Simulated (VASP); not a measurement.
Here is the system:

```
Cd
1.0
    1.51205    -2.57482     0.00000
    1.51205     2.57482     0.00000
    0.00000     0.00000     5.72002
Cd
2
Cartesian
  1.51205   0.85828   1.43000
  1.54161  -0.85828   4.29001
```

All values below come from PBE GGA, VASP's PBE PAW potentials (set 64) (plane waves; VASP). Settings: 400 eV cut-off, 13×13×6 Γ-centred mesh, first-order Methfessel-Paxton smearing of 0.10 eV, potentials Cd.

**Question.** Give the stress tensor in GPa (positive for a compressed cell).

**Answer.** 
```
 0.22   0.05   0.00
 0.05   1.80   0.00
 0.00   0.00  -0.15
```
The pressure is its mean diagonal, 0.62 GPa.

The compound is Cd in the hcp structure. The cell was not relaxed at this level, atoms are displaced from their ideal sites.
